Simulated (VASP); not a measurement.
Given:

```
BN
1.0
    1.25644    -2.17621     0.00000
    1.25644     2.17621     0.00000
    0.00000     0.00000     7.64833
B N
2 2
Direct
  0.33333   0.66667   0.25000
  0.66667   0.33333   0.75000
  0.66667   0.33333   0.25000
  0.33333   0.66667   0.75000
```

Level of theory: PBE GGA, VASP's PBE PAW potentials (set 64) (plane waves; VASP 6.6.1). Run with 600 eV cut-off, 18×18×6 Γ-centred mesh, Gaussian smearing of 0.050 eV, potentials B N.

Without a dispersion term in the relaxation, distances and binding between the weakly bound layers, chains or molecules are unreliable, and so is what depends on them.

Each row applies one change to this cell, which was relaxed at other settings and keeps the small stress of the first row; at a fixed cut-off the stress holds a Pulay part, so it need not integrate to ΔE exactly. Stress is in GPa, positive when the cell is compressed; gaps are those on the k-mesh, and 0.00 means metallic.

| change | ΔE (meV/atom) | σxx | σyy | σzz | largest shear component, with its sign (GPa) | gap (eV) |
|---|---|---|---|---|---|---|
| none | 0.0 | -0.29 | -0.29 | 0.18 | 0.00 | 4.47 |
| isotropic strain of +0.5 % | 1.3 | -4.77 | -4.77 | 0.15 | 0.00 | 4.45 |
| isotropic strain of -0.5 % | 1.7 | 4.47 | 4.47 | 0.23 | 0.00 | 4.49 |
| isotropic strain of +1.0 % | ___ | ___ | ___ | ___ | ___ | ___ |
| isotropic strain of -1.0 % | 6.5 | 9.51 | 9.51 | 0.27 | 0.00 | 4.51 |
| isotropic strain of +1.5 % | 12.6 | -12.99 | -12.99 | 0.08 | 0.00 | 4.40 |
| isotropic strain of -1.5 % | ___ | ___ | ___ | ___ | ___ | ___ |
| isotropic strain of +2.0 % | 22.4 | -16.73 | -16.73 | 0.05 | 0.00 | 4.38 |
| isotropic strain of -2.0 % | 26.2 | 20.50 | 20.50 | 0.37 | 0.00 | 4.55 |
| isotropic strain of +2.5 % | 34.7 | -20.26 | -20.26 | 0.02 | 0.00 | 4.36 |
| isotropic strain of -2.5 % | 41.2 | 26.48 | 26.48 | 0.42 | 0.00 | 4.57 |
| isotropic strain of +3.0 % | 49.6 | -23.58 | -23.58 | 0.00 | 0.00 | 4.33 |
| isotropic strain of -3.0 % | 59.9 | 32.80 | 32.80 | 0.48 | 0.00 | 4.59 |

Complete the blanks.

- isotropic strain of +1.0 %, ΔE (meV/atom): 5.6
- isotropic strain of +1.0 %, σxx: -9.00
- isotropic strain of +1.0 %, σyy: -9.00
- isotropic strain of +1.0 %, σzz: 0.11
- isotropic strain of +1.0 %, largest shear component, with its sign (GPa): 0.00
- isotropic strain of +1.0 %, gap (eV): 4.42
- isotropic strain of -1.5 %, ΔE (meV/atom): 14.7
- isotropic strain of -1.5 %, σxx: 14.85
- isotropic strain of -1.5 %, σyy: 14.85
- isotropic strain of -1.5 %, σzz: 0.32
- isotropic strain of -1.5 %, largest shear component, with its sign (GPa): 0.00
- isotropic strain of -1.5 %, gap (eV): 4.53

Failed runs are left out, and for metals the shear rows, which the mesh's noise covers.

The compound is BN in the hex structure.
